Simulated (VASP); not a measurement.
```yaml
crystal:
  lattice:
    - [0.00000, 2.10629, 2.10629]
    - [2.10629, 0.00000, 2.10629]
    - [2.10629, 2.10629, 0.00000]
  atoms:
    - { symbol: Ni, position: [0.00000, 0.00000, 0.00000] }
    - { symbol: O, position: [0.50000, 0.50000, 0.50000] }
```

Computed with PBE GGA, VASP's PBE PAW potentials (set 64) (plane waves; VASP 6.6.1). Run with 500 eV cut-off, Gaussian smearing of 0.050 eV, potentials Ni O.

The run has a spin-polarised start. Other spin orders were not tried in this run.

Q: Give the spin-up energies of bands 2 to 10 at the high-symmetry points, in eV from the Fermi level.

A: 
| band | Γ | X | U | L | W |
|---|---|---|---|---|---|
| 2 | -3.13 | -6.67 | -6.32 | -7.96 | -5.93 |
| 3 | -3.13 | -4.13 | -6.10 | -5.74 | -5.93 |
| 4 | -2.86 | -4.13 | -5.19 | -5.74 | -5.83 |
| 5 | -2.86 | -3.43 | -2.58 | -1.96 | -2.43 |
| 6 | -2.86 | -2.81 | -1.88 | -1.96 | -1.88 |
| 7 | -2.61 | -2.30 | -1.78 | -1.43 | -1.88 |
| 8 | -2.61 | -1.66 | -1.54 | 0.23 | -1.66 |
| 9 | -2.61 | -1.66 | -1.19 | 0.23 | -1.28 |
| 10 | 1.41 | 5.98 | 7.60 | 5.56 | 8.27 |

Q: Give the spin-down energies of bands 2 to 10 at the high-symmetry points, in eV from the Fermi level.

A: 
| band | Γ | X | U | L | W |
|---|---|---|---|---|---|
| 2 | -2.34 | -6.32 | -5.94 | -7.58 | -5.53 |
| 3 | -2.34 | -3.66 | -5.58 | -4.59 | -5.52 |
| 4 | -2.34 | -3.66 | -4.20 | -4.59 | -4.95 |
| 5 | -1.78 | -2.70 | -1.58 | -0.93 | -1.05 |
| 6 | -1.78 | -0.75 | -0.87 | -0.93 | -1.04 |
| 7 | -1.78 | -0.74 | -0.65 | -0.56 | -0.74 |
| 8 | -0.53 | -0.12 | 0.50 | 2.20 | 0.25 |
| 9 | -0.53 | 0.37 | 1.02 | 2.20 | 1.00 |
| 10 | 1.77 | 6.44 | 8.06 | 5.73 | 8.82 |

It has no gap in this ferromagnetic order: it comes out as a metal or semimetal. NiO's ground state is antiferromagnetic, and PBE does open a gap there.

The structure comes from a computed database's NiO entry (Fm-3m); how it stands against other phases isn't given here. It was relaxed first.
